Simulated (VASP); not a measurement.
Here is the system:

```xyz
2
Lattice="0.0000 2.9430 2.9430 2.9430 0.0000 2.9430 2.9430 2.9430 0.0000" Properties=species:S:1:pos:R:3 pbc="T T T"
Cd     0.0011    -0.0224    -0.0091
S      1.4704     1.4939     1.4806
```

The numbers are results of PBE GGA, VASP's PBE PAW potentials (set 64) (plane waves; VASP), not measurements. Numerical set-up: 300 eV cut-off, 7×7×7 Γ-centred mesh, Fermi-Dirac smearing of 0.050 eV, potentials Cd S.

At this cut-off the stress carries a Pulay error, which pulls relaxed volumes low.

**Question.** Predict the energy per atom (σ→0), pressure, band gap (on the k-mesh) with the smallest direct gap where there is one.

**Answer.** 
* **band gap (on the k-mesh)**: 1.07 eV
* **smallest direct gap (on the k-mesh)**: 1.07 eV
* **energy per atom (σ→0)**: -3.064 eV/atom
* **pressure**: 1.42 GPa

Only differences to runs with the same potentials and settings are physical.

The structure comes from a computed database's CdS entry; how it stands against other phases isn't given here. The cell was not relaxed at this level, atoms are displaced from their ideal sites.
